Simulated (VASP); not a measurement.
All values below come from PBEsol GGA, VASP's PBE PAW potentials (set 64) (plane waves; VASP 6.6.1).

The input files of a VASP run:

### INCAR
```
# general
SYSTEM   =  YB
PREC     =  Accurate
ENCUT    =  520
LREAL    =  .FALSE.   # projection in real space or not
LASPH    =  .TRUE.   # aspherical one-centre terms
ICHARG   =  11

# electronic loop
EDIFF    =  1E-7
NELM     =  100   # most electronic steps
ALGO     =  Normal
LMAXMIX  =  4

# smearing
ISMEAR   =  0   # Gaussian
SIGMA    =  0.05   # width (eV)

# functional
GGA      =  PS   # PBEsol

# output
LWAVE    =  .FALSE.
LCHARG   =  .FALSE.
LORBIT   =  11
```

File POSCAR:
```
YB
1
    3.4946012482     0.0000000000     0.0000000000
   -1.7473006241     3.0264132211     0.0000000000
   -0.0000000000     0.0000000000     7.0590503275
Y B
2 2
Direct
  0.0000000000   0.0000000000   0.0000000000
  0.0000000000   0.0000000000   0.5000000000
  0.3333330000   0.6666670000   0.2500000000
  0.6666670000   0.3333330000   0.7500000000
```

File KPOINTS:
```
k-points along high-symmetry lines
10
Line-mode
Reciprocal
  0.000000   0.000000   0.000000 ! GAMMA
  0.500000  -0.000000   0.000000 ! M

  0.500000  -0.000000   0.000000 ! M
  0.333333   0.333333   0.000000 ! K

  0.333333   0.333333   0.000000 ! K
  0.000000   0.000000   0.000000 ! GAMMA

  0.000000   0.000000   0.000000 ! GAMMA
  0.000000   0.000000   0.500000 ! A

  0.000000   0.000000   0.500000 ! A
  0.500000  -0.000000   0.500000 ! L

  0.500000  -0.000000   0.500000 ! L
  0.333333   0.333333   0.500000 ! H

  0.333333   0.333333   0.500000 ! H
  0.000000   0.000000   0.500000 ! A

  0.500000  -0.000000   0.500000 ! L
  0.500000  -0.000000   0.000000 ! M

  0.333333   0.333333   0.500000 ! H
  0.333333   0.333333   0.000000 ! K
```

POTCAR, in this order: Y_sv B (PBE.64 set). Program: vasp_std. Read from the step before: CHGCAR.

What VASP printed:

OUTCAR:
```
 ion  position               nearest neighbor table
   1  0.000  0.000  0.000-   3 2.68   4 2.68   3 2.68   4 2.68   4 2.68   3 2.68   2 3.53   2 3.53
  LATTYP: Found a hexagonal cell.
 ALAT       =     3.4946012482
 C/A-ratio  =     2.0199873537
 Subroutine PRICEL returns:
 Original cell was already a primitive cell.
 Subroutine GETGRP returns: Found 24 space group operations
The static configuration has the point symmetry D_3d.
 The point group associated with its full space group is D_6h.
The dynamic configuration has the point symmetry D_3d.
 Subroutine INISYM returns: Found 24 space group operations
   k-points           NKPTS =     90   k-points in BZ     NKDIM =     90   number of bands    NBANDS=     18
   number of dos      NEDOS =    301   number of ions     NIONS =      4
   total plane-waves  NPLWV =  42336
   dimension x,y,z NGX =    28 NGY =   28 NGZ =   54
   dimension x,y,z NGXF=    56 NGYF=   56 NGZF=  108
   ions per type =               2   2
   PREC   = accura    normal or accurate (medium, high low for compatibility)
   ISTART =      0    job   : 0-new  1-cont  2-samecut
   ICHARG =     11    charge: 1-file 2-atom 10-const
   ISPIN  =      1    spin polarized calculation?
   LNONCOLLINEAR =      F non collinear calculations
   LSORBIT =      F    spin-orbit coupling
   INIWAV =      1    electr: 0-lowe 1-rand  2-diag
   ENCUT  =  520.0 eV  38.22 Ry    6.18 a.u.   6.50  6.50 13.13*2*pi/ulx,y,z
   NELM   =    100;   NELMIN=  2; NELMDL= -5     # of ELM steps
   EDIFF  = 0.1E-06   stopping-criterion for ELM
   LREAL  =      F    real-space projection
   NLSPLINE    = F    spline interpolate recip. space projectors
   LMAXMIX     =    4 max onsite mixed and CHGCAR
   VOSKOWN=      0    Vosko Wilk Nusair interpolation
   EDIFFG = 0.1E-05   stopping-criterion for IOM
   NSW    =      0    number of steps for IOM
   NBLOCK =      1;   KBLOCK =      1    inner block; outer block
   IBRION =     -1    ionic relax: 0-MD 1-quasi-New 2-CG
   NFREE  =      0    steps in history (QN), initial steepest desc. (CG)
   ISIF   =      2    stress and relaxation
   ISYM   =      2    0-nonsym 1-usesym 2-fastsym
   TEIN   =    0.0    initial temperature
   TEBEG  =    0.0;   TEEND  =   0.0 temperature during run
   SMASS  =  -3.00    Nose mass-parameter (am)
   PSTRESS=    0.0 pullay stress
   NELECT =      28.0000    total number of electrons
   EFERMI =   0.00;   METHOD = LEGACY
   ISMEAR =     0;   SIGMA  =   0.05  broadening in eV -4-tet -1-fermi 0-gaus
   IALGO  =     38    algorithm
   LDIAG  =      T    sub-space diagonalisation (order eigenvalues)
   IMIX   =      4    mixing-type and parameters
     AMIX     =   0.40;   BMIX     =  1.00
     AMIX_MAG =   1.60;   BMIX_MAG =  1.00
     AMIN     =   0.10
   GGA     = PS    functional components
   VOSKOWN =     0    Vosko Wilk Nusair interpolation
   LHFCALC =     F    Hartree Fock is set to
   LHFONE  =     F    Hartree Fock one center treatment
   AEXX    =    0.0000 exact exchange contribution
   IVDW    =     0    specifies the selected vdW correction
   LEPSILON=     F    determine dielectric tensor
   LRPA    =     F    only Hartree local field effects (RPA)
  energy-cutoff  :      520.00
  volume of cell :       74.66
      direct lattice vectors                 reciprocal lattice vectors
     3.494601248  0.000000000  0.000000000     0.286155681  0.165212072  0.000000000
    -1.747300624  3.026413221  0.000000000     0.000000000  0.330424145  0.000000000
     0.000000000  0.000000000  7.059050327     0.000000000  0.000000000  0.141662115
 k-point     1 :   0.0000 0.0000 0.0000  plane waves:    2055
 k-point     2 :   0.0556 0.0000 0.0000  plane waves:    2049
 k-point     3 :   0.1111 0.0000 0.0000  plane waves:    2029
 k-point     4 :   0.1667 0.0000 0.0000  plane waves:    2023
 k-point     5 :   0.2222 0.0000 0.0000  plane waves:    2009
 k-point     6 :   0.2778 0.0000 0.0000  plane waves:    2009
 k-point     7 :   0.3333 0.0000 0.0000  plane waves:    2003
 k-point     8 :   0.3889 0.0000 0.0000  plane waves:    2006
 k-point     9 :   0.4444 0.0000 0.0000  plane waves:    2000
...
```

**OSZICAR**
```
       N       E                     dE             d eps       ncg     rms          rms(c)
DAV:   1     0.108776070655E+03    0.10878E+03   -0.14590E+04  3240   0.149E+03
DAV:   2    -0.172862514059E+02   -0.12606E+03   -0.12361E+03  4070   0.299E+02
DAV:   3    -0.260691074446E+02   -0.87829E+01   -0.85245E+01  5872   0.494E+01
DAV:   4    -0.263349546001E+02   -0.26585E+00   -0.26412E+00  4000   0.856E+00
DAV:   5    -0.263431730011E+02   -0.82184E-02   -0.82161E-02  4540   0.123E+00
DAV:   6    -0.263433146826E+02   -0.14168E-03   -0.14167E-03  4024   0.159E-01
DAV:   7    -0.263433183673E+02   -0.36847E-05   -0.36849E-05  4664   0.230E-02
DAV:   8    -0.263433184490E+02   -0.81661E-07   -0.81717E-07  3524   0.312E-03
   1 F= -.26343318E+02 E0= -.26341661E+02  d E =-.331554E-02
```

OUTCAR:
```
 val. band max:        3.3025501001   @ k =   0.3333   0.0000   0.0000

 cond. band min:       3.3631176002   @ k =   0.1852   0.1852   0.0000



 k-point     1 :       0.0000    0.0000    0.0000
  band No.  band energies     occupation
      1     -38.3516      2.00000
      2     -38.3209      2.00000
      3     -18.7287      2.00000
      4     -18.2789      2.00000
      5     -18.1223      2.00000
      6     -18.1223      2.00000
      7     -18.0842      2.00000
      8     -18.0842      2.00000
      9      -4.4829      2.00000
     10      -2.1660      2.00000
     11      -0.2055      2.00000
     12       3.2461      1.99877
     13       3.5439      0.00000
     14       3.5439      0.00000
     15       4.8107      0.00000
     16       6.0694      0.00000
     17       6.0743      0.00000
     18       6.2504      0.00000

 k-point     2 :       0.0556    0.0000    0.0000
  band No.  band energies     occupation
      1     -38.3496      2.00000
      2     -38.3190      2.00000
      3     -18.7244      2.00000
      4     -18.2761      2.00000
      5     -18.1424      2.00000
      6     -18.1267      2.00000
      7     -18.1029      2.00000
      8     -18.0883      2.00000
      9      -4.4262      2.00000
     10      -2.1727      2.00000
     11      -0.1302      2.00000
     12       3.2834      1.97050
     13       3.4704      0.00185
     14       3.5633      0.00000
     15       4.5806      0.00000
     16       5.7663      0.00000
     17       5.8761      0.00000
     18       6.1505      0.00000

 k-point     3 :       0.1111    0.0000    0.0000
  band No.  band energies     occupation
      1     -38.3441      2.00000
      2     -38.3136      2.00000
      3     -18.7118      2.00000
      4     -18.2682      2.00000
      5     -18.1998      2.00000
      6     -18.1565      2.00000
      7     -18.1392      2.00000
      8     -18.1000      2.00000
      9      -4.2598      2.00000
     10      -2.1913      2.00000
...
```

The density is held fixed in this step, so its total energy and stress have no physical meaning.

This cell is a metal: 28 electrons would fill 14 bands in an insulator, but only 12 are filled at Γ. The printed "val. band max" and "cond. band min" are just the sampled levels on either side of the Fermi level, and their difference is no band gap.

The structure was generated: YB was put into the NiAs type type (P6_3/mmc), which need not be its known phase. It was relaxed first, which changed the volume by -25 %.
